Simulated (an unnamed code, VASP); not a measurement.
# HfTe2 (1T-HfTe2 bilayer, AA): VASP beside the unnamed code, part 2 of 2

Aim: how closely do two programs agree when they are given the same cell, functional and k mesh? Of the first pair: The structure shown is the start of the unnamed-code relaxation below; VASP solves that cell, so the two are compared at the walk's first step.

VASP 6.6.1 and the unnamed code.

So far: Set-up; the unnamed code: relaxation, PBE with D4; VASP: single point, PBE with D4, start cell, pair 1.

### Step 3. VASP: single point, PBE with D4, start cell, pair 1 (continued)

Level of this step: PBE with D4; plane waves and PAW (Te, Hf_pv) (VASP).

Numbers of over 12 decimals in the logs are rounded to 6 here.

OUTCAR, selected parts (step 3):

```text
ion  position               nearest neighbor table
   1  0.667  0.333  0.397-   5 2.98   5 2.98   5 2.98
   2  0.333  0.667  0.469-   5 2.97   5 2.97   5 2.97
   3  0.667  0.333  0.531-   6 2.97   6 2.97   6 2.97
   4  0.333  0.667  0.603-   6 2.98   6 2.98   6 2.98
   5  0.000  0.000  0.433-   2 2.97   2 2.97   2 2.97   1 2.98   1 2.98   1 2.98
   6  0.000  0.000  0.567-   3 2.97   3 2.97   3 2.97   4 2.98   4 2.98   4 2.98

  LATTYP: Found a hexagonal cell.
 ALAT       =     3.9700000000
 C/A-ratio  =    13.2962959698

 Subroutine GETGRP returns: Found 12 space group operations
 (whereof 12 operations were pure point group operations)

The static configuration has the point symmetry D_3d.

 Found     19 irreducible k-points:

   k-points           NKPTS =     19   k-points in BZ     NKDIM =     19   number of bands    NBANDS=     28

   dimension x,y,z NGX =    28 NGY =   28 NGZ =  350
   dimension x,y,z NGXF=    56 NGYF=   56 NGZF=  700

   ENCUT  =  400.0 eV  29.40 Ry    5.42 a.u.   6.47  6.47 86.08*2*pi/ulx,y,z

   NELECT =      44.0000    total number of electrons

 k-points in reciprocal lattice and weights: Automatic mesh
   0.00000000  0.00000000  0.00000000       0.007
   0.08333333  0.00000000  0.00000000       0.042
   0.16666667 -0.00000000  0.00000000       0.042
   0.25000000  0.00000000  0.00000000       0.042
   0.33333333  0.00000000  0.00000000       0.042
   0.41666667  0.00000000  0.00000000       0.042
   0.50000000  0.00000000  0.00000000       0.021
   0.08333333  0.08333333  0.00000000       0.042
   0.16666667  0.08333333  0.00000000       0.083
[...]
0.33333333  0.25000000  0.00000000       0.083
   0.33333333  0.33333333  0.00000000       0.014

 dipolmoment           0.000000      0.000000     -0.000000 electrons x Angstroem

 average (electrostatic) potential at core
       1 -96.1581       2 -96.2258       3 -96.2258       4 -96.1581       5 -45.8448
       6 -45.8448

 E-fermi :  -2.1502

 k-point     1 :       0.0000    0.0000    0.0000
  band No.  band energies     occupation
    ...
     14      -3.8192      2.00000
     15      -3.8192      2.00000
     16      -3.7873      2.00000
     17      -3.7873      2.00000
     18      -3.1394      2.00000
     19      -1.8050      0.00201
     20      -1.8050      0.00201
     21      -1.6983      0.00024
     22      -1.6983      0.00024
     23      -1.4442      0.00000
    ...

 k-point     2 :       0.0833    0.0000    0.0000
  band No.  band energies     occupation
    ...
     17      -3.6315      2.00000
     18      -3.0509      2.00000
     19      -2.5439      1.99924
     20      -2.4573      1.99571
     21      -2.1299      0.79973
     22      -2.0267      0.15580
     23      -1.3923      0.00000
     24      -1.2050      0.00000
     25      -0.9167      0.00000
     26      -0.8403      0.00000
    ...

 k-point     3 :       0.1667   -0.0000    0.0000
  band No.  band energies     occupation
    ...
     18      -3.5922      2.00000
     19      -3.5088      2.00000
     20      -2.9684      2.00000
     21      -2.5749      1.99959
     22      -2.4616      1.99606
     23      -1.5368      0.00001
     24      -1.4202      0.00000
     25      -0.7014      0.00000
     26      -0.4534      0.00000
     27      -0.4065      0.00000
    ...

  DFT-D4 for vdW energy calculation

  Edisp (eV):   -1.85604

  Total      -5.33470    -5.33470    -9.05106     0.00000     0.00000     0.00000
  in kB     -11.86281   -11.86281   -20.12692     0.00000     0.00000     0.00000
  external pressure =      -14.62 kB  Pullay stress =        0.00 kB

  energy-cutoff  :      400.00
  volume of cell :      720.50
      direct lattice vectors                 reciprocal lattice vectors
     3.970000000  0.000000000  0.000000000     0.251889169  0.145428273  0.000000000
    -1.985000000  3.438121000  0.000000000     0.000000000  0.290856546  0.000000000
     0.000000000  0.000000000 52.786295000     0.000000000  0.000000000  0.018944311

 POSITION                                       TOTAL-FORCE (eV/Angst)
 -----------------------------------------------------------------------------------
      1.98500      1.14604     20.95000        -0.000000     -0.000000      1.124851
     -0.00000      2.29208     24.74315        -0.000000      0.000000     -1.062093
      1.98500      1.14604     28.04315         0.000000     -0.000000      1.062093
     -0.00000      2.29208     31.83630         0.000000      0.000000     -1.124851
      0.00000      0.00000     22.84657         0.000000      0.000000      0.035539
      0.00000      0.00000     29.93972         0.000000     -0.000000     -0.035539
 -----------------------------------------------------------------------------------
    total drift:                               -0.000000     -0.000000      0.000000

  FREE ENERGIE OF THE ION-ELECTRON SYSTEM (eV)
  ---------------------------------------------------
  free  energy   TOTEN  =       -38.9542477338 eV

  energy  without entropy=      -38.9404908112  energy(sigma->0) =      -38.94736927

 vacuum level on the upper side and lower side of the slab         2.567         2.567

 total charge
# of ion       s       p       d       tot
------------------------------------------
    1        1.377   2.000   0.027   3.404
    2        1.378   1.995   0.029   3.402
    3        1.378   1.995   0.029   3.402
    4        1.377   2.000   0.027   3.404
    5        0.290   6.343   1.364   7.996
    6        0.290   6.343   1.364   7.996
--------------------------------------------------
tot          6.089  20.675   2.838  29.603

[... 3 further parts left out ...]
```

Harder data sets than Hf_pv exist (the GW ones), and pressures, volumes and forces can shift noticeably with them.

### Step 4. Side by side

Known differences besides the potentials themselves: the unnamed code cuts the interaction across the vacuum, VASP repeats the sheet with a dipole correction (LDIPOL); the data sets hold 116 valence electrons in the unnamed code (on its default PAW (the set named soft_2) files) and 44 in VASP; the cutoff is 420 eV in the unnamed code and 400 eV in VASP. Total energies have different zeros and are not compared.

Forces (eV/Å; atoms numbered as in POSCAR):

| atom | unnamed code x, y, z | VASP x, y, z |
| --- | --- | --- |
| Te1 | 0.000, 0.000, 1.101 | 0.000, 0.000, 1.125 |
| Te2 | 0.000, 0.000, -1.035 | 0.000, 0.000, -1.062 |
| Te3 | 0.000, 0.000, 1.035 | 0.000, 0.000, 1.062 |
| Te4 | 0.000, 0.000, -1.101 | 0.000, 0.000, -1.125 |
| Hf5 | 0.000, 0.000, 0.036 | 0.000, 0.000, 0.036 |
| Hf6 | 0.000, 0.000, -0.036 | 0.000, 0.000, -0.036 |

The forces differ by 12 meV/Å r.m.s., which is 2.3 % of the r.m.s. force of 0.516 eV/Å (both taken over all components). Where the cell holds vacuum, a pressure given here is an average over it and none of the material.

### Step 5. The unnamed code: relaxation, PBE with D4

This run makes the geometry at which the two programs are then compared.

The structure compared here is the end of the unnamed-code relaxation.

This is the run of step 2 again, met here at its other cell.

### Step 6. VASP: single point, PBE with D4, relaxed cell, pair 2

The same cell, functional, mesh and smearing now go to VASP, with its own data sets.

INCAR reads:

```
SYSTEM = HfTe2
PREC = Accurate
ENCUT = 400
EDIFF = 1E-06
NELM = 120
ISMEAR = -1
SIGMA = 0.05
LREAL = .FALSE.
ALGO = Normal
GGA = PE
IVDW = 13
NBANDS = 28
LASPH = .TRUE.
LORBIT = 11
LWAVE = .FALSE.
LCHARG = .FALSE.
ISIF = 2
LDIPOL = .TRUE.
IDIPOL = 3
DIPOL = 0.5 0.5 0.5
LVHAR = .TRUE.
GGA_COMPAT = .FALSE.
NELMDL = -8
KPAR = 2
```

POSCAR reads:

```
HfTe2
1.0
    3.9094713133      0.0000000000      0.0000000000
   -1.9547356567      3.3857014727      0.0000000000
    0.0000000000      0.0000000000     52.7862946586
Te Hf
4 2
Direct
    0.6666666667      0.3333333333      0.4029781096
    0.3333333333      0.6666666667      0.4707510572
    0.6666666667      0.3333333333      0.5292489428
    0.3333333333      0.6666666667      0.5970218904
    0.0000000000      0.0000000000      0.4369436740
    0.0000000000      0.0000000000      0.5630563260
```

KPOINTS reads:

```
Automatic mesh
0
Gamma
12 12 1
0 0 0
```

The projector-augmented-wave data sets are Te and Hf_pv (PBE family, release 64).

Launch:

```sh
> mpirun -np 2 vasp_std
```

The program printed:

```text
[banner, memory and clock lines left out]
running    2 mpi-ranks, on    1 nodes
[...]
LDA part: xc-table for (Slater+PW92), standard interpolation
 [... a notice as in an earlier step ...]

 POSCAR, INCAR and KPOINTS ok, starting setup
[...]
entering main loop
       N       E                     dE             d eps       ncg     rms          rms(c)
DAV:   1     0.234089359711E+03    0.23409E+03   -0.15349E+04  1376   0.902E+02
DAV:   2    -0.133458593736E+02   -0.24744E+03   -0.24360E+03  1564   0.183E+02
DAV:   3    -0.383312070210E+02   -0.24985E+02   -0.24806E+02  1352   0.582E+01
DAV:   4    -0.391061583540E+02   -0.77495E+00   -0.77098E+00  1592   0.117E+01
[...]
DAV:  26    -0.373060501896E+02   -0.43769E-05   -0.83243E-08   648   0.726E-04    0.605E-04
DAV:  27    -0.373060514697E+02   -0.12801E-05   -0.20978E-08   560   0.392E-04    0.220E-04
DAV:  28    -0.373060522517E+02   -0.78197E-06   -0.11002E-08   552   0.271E-04
   1 F= -.39317489E+02 E0= -.39311058E+02  d E =-.128611E-01
```

Parts of OUTCAR (step 6):

```text
  Edisp (eV):   -2.01144

  Total      -0.21399    -0.21399    -0.21754     0.00000     0.00000     0.00000
  in kB      -0.49070    -0.49070    -0.49883     0.00000     0.00000     0.00000
  external pressure =       -0.49 kB  Pullay stress =        0.00 kB

 POSITION                                       TOTAL-FORCE (eV/Angst)
 -----------------------------------------------------------------------------------
      1.95474      1.12857     21.27172        -0.000000      0.000000      0.023055
     -0.00000      2.25713     24.84920         0.000000     -0.000000     -0.025504
      1.95474      1.12857     27.93709        -0.000000      0.000000      0.025504
     -0.00000      2.25713     31.51457         0.000000     -0.000000     -0.023055
      0.00000      0.00000     23.06464         0.000000      0.000000     -0.001023
      0.00000      0.00000     29.72166        -0.000000      0.000000      0.001023
 -----------------------------------------------------------------------------------
    total drift:                               -0.000000     -0.000000      0.000000

  FREE ENERGIE OF THE ION-ELECTRON SYSTEM (eV)
  ---------------------------------------------------
  free  energy   TOTEN  =       -39.3174886304 eV

  energy  without entropy=      -39.3046274805  energy(sigma->0) =      -39.31105806

[... 1 part as in an earlier step ...]

[... 2 further parts left out ...]
[key lines of the parts left out:]
E-fermi :  -2.1075
```

### Step 7. Side by side

What differs besides the data sets and the points named for the pairs above, as far as they apply: the data sets hold 116 valence electrons in the unnamed code (on its default PAW (the set named soft_2) files) and 44 in VASP. Total energies have different zeros and are not compared.

The largest component of a force difference here is 26 meV/Å. Where the cell holds vacuum, a pressure given here is an average over it and none of the material.

### Step 8. Outcome

```yaml
r_m_s_force_difference_single_point_pbe_with_d4_start_cell_pair_1: 2.3 % of the r.m.s. force
r_m_s_force_difference_single_point_pbe_with_d4_relaxed_cell_pair_2: 12 meV/Å
```

What this shows: The r.m.s. force difference is 12 meV/Å (single point, PBE with D4, relaxed cell, pair 2), at about the 12 meV/Å picked in this series as the mark of a large difference. The data sets hold unlike numbers of valence electrons (116 in the unnamed code and 44 in VASP), so part of the differences may come from the potentials. How closely two codes agree says nothing of how well the functional describes the real material.

[Lines on the potential files, build, host, timing and source positions are cut from VASP's logs without a mark.]

[Logs are printed without paths, hosts, clocks, repeated set-up lines and the standing remarks that a program may print on its own settings, such as how far it seeks lower states.]

[Hosts, paths, dates, database ids (printed as entryN), source tags and the programs' standing remarks are cut or masked in the printed files.]

[VASP runs that did not converge can be left out without a line of their own.]
